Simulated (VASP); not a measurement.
Here is the system:

```
CELL_PARAMETERS angstrom
      3.92590     0.00000     0.00000
      0.00000     3.92590     0.00000
      0.00000     0.00000     3.92590
ATOMIC_POSITIONS crystal
  Sr 0.00000 0.00000 0.00000
  Ti 0.50000 0.50000 0.50000
  O  0.50000 0.00000 0.50000
  O  0.00000 0.50000 0.50000
  O  0.50000 0.50000 0.00000
```

Computed with optB88-vdW, VASP's PBE PAW potentials (set 64) (plane waves; VASP 6.6.1). Numerical set-up: 520 eV cut-off, 6×6×6 Γ-centred mesh, tetrahedra with Blöchl corrections, potentials Sr_sv Ti_sv O.

Task: Tabulate the total density of states (states/eV per cell) against energy (eV; zero at the valence-band maximum or, without a gap, the Fermi level).

Result: 
```
E (eV) | DOS (states/eV)
    -9.91 |  0.00
    -9.67 |  0.00
    -9.43 |  0.00
    -9.19 |  0.00
    -8.83 |  0.00
    -8.59 |  0.00
    -8.35 |  0.00
    -8.11 |  0.00
    -7.87 |  0.00
    -7.63 |  0.00
    -7.39 |  0.00
    -7.15 |  0.00
    -6.79 |  0.00
    -6.55 |  0.00
    -6.31 |  0.00
    -6.07 |  0.00
    -5.83 |  0.00
    -5.59 |  0.00
    -5.35 |  0.00
    -4.99 |  0.00
    -4.75 |  0.00
    -4.51 | # 0.15
    -4.27 | ################ 4.15
    -4.03 | ################# 4.39
    -3.79 | ################### 5.00
    -3.55 | ################# 4.58
    -3.19 | ################### 4.94
    -2.95 | ############################## 7.91
    -2.71 | ############### 3.91
    -2.47 | ########## 2.61
    -2.23 | ######### 2.49
    -1.99 | ############ 3.24
    -1.75 | ######### 2.38
    -1.51 | ###### 1.63
    -1.15 | ########################### 7.02
    -0.91 | ########################## 6.98
    -0.67 | ############### 3.99
    -0.43 | ########## 2.62
    -0.19 | ####### 1.81
     0.05 |  0.08
     0.29 |  0.00
     0.65 |  0.00
     0.89 |  0.00
     1.13 |  0.00
     1.37 |  0.00
     1.61 |  0.00
     1.85 |  0.06
     2.09 | ## 0.53
     2.45 | ####### 1.78
     2.69 | ####### 1.80
     2.93 | ######## 1.99
     3.17 | ######### 2.46
     3.41 | ################### 5.01
     3.65 | ####################### 6.00
     3.89 | ############## 3.63
     4.13 | ###### 1.45
     4.49 | ### 0.77
     4.73 | #### 1.01
     4.97 | ##### 1.24
     5.21 | ##### 1.25
```
The run kept only four empty bands, so from about 4 eV up the table can miss states of higher bands. Within 2 eV below the valence-band maximum the largest weight inside VASP's projection spheres is O p.

The compound is SrTiO3 in the cubic perovskite structure, the ideal cubic form; the compound is cubic at room temperature and distorts only at low temperature. It was relaxed first.
